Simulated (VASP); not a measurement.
Here is the system:

```yaml
crystal:
  lattice:
    - [4.44355, 0.00000, 0.00000]
    - [-2.22178, 3.84823, 0.00000]
    - [0.00000, 0.00000, 7.25984]
  atoms:
    - { symbol: Cd, position: [0.66667, 0.33333, 0.48386] }
    - { symbol: Cd, position: [0.00000, 0.00000, 0.01500] }
    - { symbol: Te, position: [0.00000, 0.00000, 0.62786] }
    - { symbol: Se, position: [0.66667, 0.33333, 0.12129] }
```

The numbers are results of PBEsol GGA with spin-orbit coupling, VASP's PBE PAW potentials (set 64) (plane waves; VASP), not measurements. Settings: 400 eV cut-off, 5×5×3 Γ-centred mesh, Gaussian smearing of 0.050 eV, potentials Cd Te Se.

The path is coarsely sampled, so an indirect gap can come out somewhat too large.

**Question.** The job: Cd₂TeSe (space group P3m1), 4 atoms, PBEsol+SOC, static run, 400 eV, 5×5×3 Γ-centred mesh, then bands along Γ–M–K–Γ–A–L–H–A, L–M and H–K with 5 k-points on each line. Roughly how much core time does it take on a busy server core?

**Answer.** About 9 core-minutes (one run on a shared machine, a rough figure). It had 21 irreducible k-points on the mesh besides those on the band path, 44 bands, up to 4560 plane-wave coefficients per band (both spinor components together) and 16 electronic steps.

The structure comes from a computed database's Cd2TeSe entry (P3m1); how it stands against other phases isn't given here. It was relaxed first.
